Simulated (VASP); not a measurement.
Given:

```
BaF2
1.0
    0.00000     3.05950     3.05950
    3.05950     0.00000     3.05950
    3.05950     3.05950     0.00000
Ba F
1 2
Direct
  0.00000   0.00000   0.00000
  0.25000   0.25000   0.25000
  0.75000   0.75000   0.75000
```

The numbers are results of PBE GGA, VASP's PBE PAW potentials (set 64) (plane waves; VASP), not measurements. Settings: 620 eV cut-off, 6×6×6 Γ-centred mesh, Gaussian smearing of 0.050 eV, potentials Ba_sv F.

Energy and stress use the plane-wave basis of the starting cell.

Task: The ions, cell shape and volume at an external pressure of 10.0 GPa are relaxed. Give the cell that the relaxation ends in.

Result: 
```
BaF2
1.0
    0.00000     3.00219     3.00219
    3.00219     0.00000     3.00219
    3.00219     3.00219     0.00000
Ba F
1 2
Direct
  0.00000   0.00000   0.00000
  0.25000   0.25000   0.25000
  0.75000   0.75000   0.75000
```
Space group Fm-3m (225), at a tolerance of 0.03 Å.

Task: How do energy and volume change from the first to the last step?

Result: The energy (σ→0) changes by +48.6 meV/atom and the volume by -5.5 %, in 3 ionic steps.

| step | E(σ→0) (eV) | max force (eV/Å) | pressure (GPa) | volume (Å³) |
|---|---|---|---|---|
| 1 | -17.0574 | 0.000 | 5.06 | 57.28 |
| 2 | -16.7980 | 0.000 | 13.10 | 52.54 |
| 3 | -16.9116 | 0.000 | 10.01 | 54.12 |

The compound is BaF2 in the fluorite structure. This run relaxes it under an external pressure of 10 GPa, where fluorite is no longer the stable phase: BaF2 turns into the denser cotunnite structure at a lower pressure, which a local relaxation doesn't find. Symmetry was kept, so distortions that lower it aren't found.
